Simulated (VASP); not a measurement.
Level of theory: LDA (Ceperley-Alder, Perdew-Zunger), VASP's LDA PAW potentials (set 64) (plane waves; VASP).

Input for VASP

POSCAR:
```
ZrSe2
1
    1.8850000000    -3.2649160000     0.0000000000
    1.8850000000     3.2649160000     0.0000000000
    0.0000000000     0.0000000000     6.1400000000
Zr Se
1 2
Direct
  0.0000000000   0.0000000000   0.0000000000
  0.3333330000   0.6666670000   0.2550000000
  0.6666670000   0.3333330000   0.7450000000
```

File KPOINTS:
```
Automatic mesh
0
Gamma
7 7 4
0 0 0
```

INCAR:
```
SYSTEM=ZrSe2
PREC=Accurate; ENCUT=300; LREAL=F
LASPH=T
EDIFF=1E-6; NELM=100; ALGO=Normal
LMAXMIX=4
ISMEAR=-1; SIGMA=0.01
ISIF=2
LWAVE=F; LCHARG=F
```

POTCAR, in this order: Zr_sv Se (LDA.64 set). Program: vasp_std.

What VASP printed:

### OSZICAR
```
       N       E                     dE             d eps       ncg     rms          rms(c)
DAV:   1     0.113458376179E+03    0.11346E+03   -0.89503E+03   920   0.907E+02
DAV:   2    -0.175575292838E+02   -0.13102E+03   -0.12953E+03  1208   0.242E+02
DAV:   3    -0.231227173473E+02   -0.55652E+01   -0.55550E+01  1488   0.475E+01
DAV:   4    -0.232519244043E+02   -0.12921E+00   -0.12919E+00  1192   0.637E+00
DAV:   5    -0.232545758816E+02   -0.26515E-02   -0.26514E-02  1384   0.755E-01    0.140E+01
DAV:   6    -0.217109398538E+02    0.15436E+01   -0.74851E+00  1088   0.141E+01    0.577E+00
DAV:   7    -0.216258399029E+02    0.85100E-01   -0.47758E-01  1128   0.404E+00    0.265E+00
DAV:   8    -0.216120317380E+02    0.13808E-01   -0.87975E-02  1248   0.171E+00    0.469E-01
DAV:   9    -0.216112469183E+02    0.78482E-03   -0.80109E-03  1120   0.691E-01    0.203E-01
DAV:  10    -0.216112346285E+02    0.12290E-04   -0.75801E-04  1456   0.205E-01    0.789E-02
DAV:  11    -0.216112171116E+02    0.17517E-04   -0.36036E-05  1008   0.459E-02    0.215E-02
DAV:  12    -0.216112167647E+02    0.34689E-06   -0.12080E-05  1232   0.195E-02    0.585E-03
DAV:  13    -0.216112167531E+02    0.11607E-07   -0.41390E-07   672   0.358E-03
   1 F= -.21611217E+02 E0= -.21611217E+02  d E =-.676926E-07
```

### OUTCAR
```
------------------------ aborting loop because EDIFF is reached ----------------------------------------
  FORCE on cell =-STRESS in cart. coord.  units (eV):
  Direction    XX          YY          ZZ          XY          YZ          ZX
  --------------------------------------------------------------------------------------
  Total       -1.4108907     -1.4108909     -0.9761661      0.0000000      0.0000000      0.0000000
  in kB      -29.9104001    -29.9104043    -20.6943880      0.0000000      0.0000000      0.0000000
  external PRESSURE =     -26.8383975 kB  Pullay stress =       0.0000000 kB
  volume of cell :       75.58
      direct lattice vectors                 reciprocal lattice vectors
     1.885000000 -3.264916000  0.000000000     0.265251989 -0.153143297  0.000000000
     1.885000000  3.264916000  0.000000000     0.265251989  0.153143297  0.000000000
     0.000000000  0.000000000  6.140000000     0.000000000  0.000000000  0.162866450
  FREE ENERGIE OF THE ION-ELECTRON SYSTEM (eV)
  ---------------------------------------------------
  free  energy   TOTEN  =       -21.6112167531 eV

  energy  without entropy=      -21.6112166854  energy(sigma->0) =      -21.61121672
```
(Selected blocks of OUTCAR.)

At this cut-off the stress carries a Pulay error, which pulls relaxed volumes low.

The structure is a typed ZrSe2 crystal (P-3m1). The cell was not relaxed at this level.
